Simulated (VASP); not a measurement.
VASP runs on TeRh (a trial cell in the CsCl structure, space group Pm-3m) share one base input (PBE GGA, plane waves, VASP's PBE PAW potentials (set 64)) and change the settings named in each case.

**INCAR**
```
SYSTEM  =  TeRh
PREC  =  Accurate; ENCUT  =  400; LREAL  =  .FALSE.
LASPH  =  .TRUE.
EDIFF  =  1E-6; NELM  =  100; ALGO  =  Normal
LMAXMIX  =  4
ISMEAR  =  0; SIGMA  =  0.05
GGA  =  PE
ISIF  =  2
LWAVE  =  .FALSE.; LCHARG  =  .FALSE.
```

File POSCAR:
```
TeRh
1
    3.2648550000     0.0000000000     0.0000000000
    0.0000000000     3.2648550000     0.0000000000
    0.0000000000     0.0000000000     3.2648550000
Rh Te
1 1
Direct
  0.0000000000   0.0000000000   0.0000000000
  0.5000000000   0.5000000000   0.5000000000
```

### KPOINTS
```
Automatic mesh
0
Gamma
7 7 7
0 0 0
```

POTCAR, in this order: Rh_pv Te (PBE.64 set). Program: vasp_std.

```json
[
 {"change": "base run", "irreducible k-points": "20"},
 {"change": "ISYM = -1", "irreducible k-points": "343"},
 {"change": "ISYM = 0", "irreducible k-points": "172"},
 {"change": "ISYM = 1", "irreducible k-points": "20"},
 {"change": "SYMPREC = 1E-3", "irreducible k-points": "20"}
]
```

The structure was generated: TeRh was put into the CsCl type (Pm-3m), which need not be its known phase. The cell was not relaxed at this level. The electron count is odd and the run is not spin-polarised, which forces a metal.
